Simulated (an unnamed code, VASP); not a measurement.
# Cross-check of H11C5 (amorphous polyisobutylene at 250 K) between VASP and the unnamed code, part 2 of 2

Aim: how closely do two programs agree when they are given the same cell, functional and k mesh? Of the first pair: The structure shown is the start of the unnamed-code relaxation below; VASP solves that cell, so the two are compared at the walk's first step.

VASP 6.6.1 and the unnamed code.

So far: The starting structure; the unnamed code: relaxation, PBE with D4; VASP: single point, PBE with D4, start cell, pair 1.

**3. VASP: single point, PBE with D4, start cell, pair 1 (continued)**

Level of this step: PBE with D4; plane waves and PAW (C, H) (VASP).

Numbers of over 12 decimals in the logs are rounded to 6 here.

OUTCAR, selected parts (step 3):

```text
  FREE ENERGIE OF THE ION-ELECTRON SYSTEM (eV)
  ---------------------------------------------------
  free  energy   TOTEN  =      -690.8574692907 eV

  energy  without entropy=     -690.8574692907  energy(sigma->0) =     -690.85746929
```

The run ends at a pressure of 2.30 GPa, with forces up to 3.8 eV/Å.

**4. Side by side**

Known differences besides the potentials themselves: fixed occupations in the unnamed code, narrow Gaussian smearing in VASP; the cutoff is 420 eV in the unnamed code and 520 eV in VASP (PREC = Accurate, projectors in real space). Total energies have different zeros and are not compared.

Forces on 10 of the 128 atoms, those with the largest forces and the largest differences (eV/Å; atoms numbered as in POSCAR):

```tsv
atom	unnamed code x, y, z	VASP x, y, z
C13	-0.515, -1.319, 0.139	-0.514, -1.343, 0.165
C17	-0.671, -1.612, 1.558	-0.681, -1.623, 1.542
C18	1.419, -2.156, -1.714	1.416, -2.145, -1.718
C19	-1.861, -1.056, -0.491	-1.847, -1.055, -0.493
C34	1.309, -2.768, -2.350	1.309, -2.767, -2.333
C38	-2.028, 0.058, -0.518	-2.023, 0.074, -0.526
C39	-2.006, -0.885, 0.839	-2.003, -0.890, 0.839
H53	-0.276, 0.479, 0.106	-0.277, 0.451, 0.118
H66	0.501, 0.096, 0.124	0.503, 0.071, 0.112
H113	-0.947, 1.722, 2.288	-0.952, 1.732, 2.295
```

The forces differ by 12 meV/Å r.m.s., which is 1.6 % of the r.m.s. force of 0.740 eV/Å (both taken over all components).

**5. The unnamed code: relaxation, PBE with D4**

This run makes the geometry at which the two programs are then compared. The cell compared in this pair holds 1073.28 Å³, against 1066.69 Å³ for the pair before.

The structure compared here is the end of the unnamed-code relaxation.

This is the run of step 2 again, met here at its other cell.

**6. VASP: single point, PBE with D4, relaxed cell, pair 2**

The same cell, functional and mesh now go to VASP, with its own data sets.

Contents of INCAR:

```
SYSTEM = H11C5
PREC = Accurate
ENCUT = 600
EDIFF = 1E-06
NELM = 120
ISMEAR = 0
SIGMA = 0.01
LREAL = Auto
ALGO = Normal
GGA = PE
IVDW = 13
NBANDS = 224
LORBIT = 11
LWAVE = .FALSE.
LCHARG = .FALSE.
ISIF = 2
LASPH = .TRUE.
GGA_COMPAT = .FALSE.
EFERMI = MIDGAP
NCORE = 4
```

Contents of POSCAR:

```
H11C5
1.0
   10.0665710000      0.0784020000     -0.0786400000
    0.0784020000     10.2861810000     -0.0049810000
   -0.0786400000     -0.0049810000     10.3664090000
C H
40 88
Direct
    0.2888400000      0.9067800000      0.4085700000
    0.2124800000      0.8151100000      0.3191100000
    0.2024400000      0.6730400000      0.3664100000
    0.1130000000      0.6673400000      0.4852900000
    0.3411000000      0.6214400000      0.4075300000
    0.1552900000      0.5795000000      0.2574800000
    0.0255100000      0.5958000000      0.1756600000
    0.0127800000      0.4693100000      0.0968800000
    0.9004100000      0.6121500000      0.2571300000
    0.0318600000      0.7084200000      0.0789300000
    0.2952600000      0.2092400000      0.1303300000
    0.4346400000      0.1490500000      0.1423500000
    0.5522000000      0.2435600000      0.1297000000
    0.5553400000      0.2933200000      0.9896900000
    0.5345500000      0.3614300000      0.2190500000
    0.6867200000      0.1697800000      0.1518200000
    0.7440500000      0.1272100000      0.2856100000
    0.6474900000      0.0509000000      0.3687600000
    0.8641800000      0.0373100000      0.2575100000
    0.7953100000      0.2434000000      0.3639500000
    0.4299100000      0.2316800000      0.6354800000
    0.3077700000      0.1764500000      0.7004800000
    0.1795400000      0.2607900000      0.6913300000
    0.1326300000      0.2741300000      0.5499800000
    0.2075700000      0.3983200000      0.7429200000
    0.0676800000      0.2078900000      0.7781200000
    0.0198500000      0.0649500000      0.7799400000
    0.9851400000      0.0104800000      0.6461000000
    0.1196500000      0.9720800000      0.8477100000
    0.8924000000      0.0667500000      0.8602700000
[... 92 atom lines left out ...]
    0.7159600000      0.4198700000      0.6664800000
    0.7945900000      0.5020600000      0.5383600000
    0.6188800000      0.4889800000      0.5386200000
    0.9121400000      0.6364300000      0.6962800000
    0.8294700000      0.7399700000      0.8062000000
    0.8321600000      0.5689400000      0.8314700000
```

Contents of KPOINTS:

```
Automatic mesh
0
Gamma
1 1 1
0 0 0
```

The projector-augmented-wave data sets are C and H (PBE family, release 64).

The run is started by

```sh
> mpirun -np 16 vasp_gam
```

The program printed:

```text
[... set-up lines as in an earlier step ...]
 entering main loop
       N       E                     dE             d eps       ncg     rms          rms(c)
DAV:   1     0.146584898953E+04    0.14658E+04   -0.13114E+05   456   0.113E+03
DAV:   2    -0.568000411434E+03   -0.20338E+04   -0.19025E+04   568   0.246E+02
DAV:   3    -0.755399391007E+03   -0.18740E+03   -0.18570E+03   568   0.729E+01
DAV:   4    -0.759818591668E+03   -0.44192E+01   -0.44062E+01   576   0.127E+01
[...]
DAV:  14    -0.689345274294E+03   -0.55991E-04   -0.12439E-04   560   0.262E-02    0.174E-02
DAV:  15    -0.689345279898E+03   -0.56039E-05   -0.36700E-05   512   0.159E-02    0.626E-03
DAV:  16    -0.689345280042E+03   -0.14396E-06   -0.76883E-06   592   0.671E-03
   1 F= -.69528527E+03 E0= -.69528527E+03  d E =0.000000E+00
```

OUTCAR, selected parts (step 6):

```text
  FREE ENERGIE OF THE ION-ELECTRON SYSTEM (eV)
  ---------------------------------------------------
  free  energy   TOTEN  =      -695.2852741241 eV

  energy  without entropy=     -695.2852741241  energy(sigma->0) =     -695.28527412
```

The run ends at a pressure of -0.06 GPa, with forces up to 0.032 eV/Å.

**7. Comparison**

What differs besides the data sets and the points named for the pairs above, as far as they apply: the cutoff is 420 eV in the unnamed code and 600 eV in VASP (PREC = Accurate, projectors in real space). Total energies have different zeros and are not compared.

The two programs side by side:

```tsv
quantity	unnamed code	VASP	difference
pressure (GPa)	-0.01	-0.06	+0.05
gap on the k mesh (eV)	5.896	5.895	+0.001
```

The largest component of a force difference here is 21 meV/Å. A gap on the mesh is an upper bound, since the band edges may lie between its points.

**8. Summary of results**

* r.m.s. force difference (single point, PBE with D4, start cell, pair 1): 1.6 % of the r.m.s. force
* difference in gap on the k mesh (single point, PBE with D4, relaxed cell, pair 2): 0.0014 eV
* r.m.s. force difference (single point, PBE with D4, relaxed cell, pair 2): 9.9 meV/Å

**Reading.** The r.m.s. force difference is 9.9 meV/Å (single point, PBE with D4, relaxed cell, pair 2), within the 12 meV/Å picked in this series as the mark of a large difference. How closely two codes agree says nothing of how well the functional describes the real material.

[Lines on the potential files, build, host, timing and source positions are cut from VASP's logs without a mark.]

[Logs are printed without paths, hosts, clocks, repeated set-up lines and the standing remarks that a program may print on its own settings, such as how far it seeks lower states.]

[Hosts, paths, dates, database ids (printed as entryN), source tags and the programs' standing remarks are cut or masked in the printed files.]

[VASP runs that did not converge can be left out without a line of their own.]
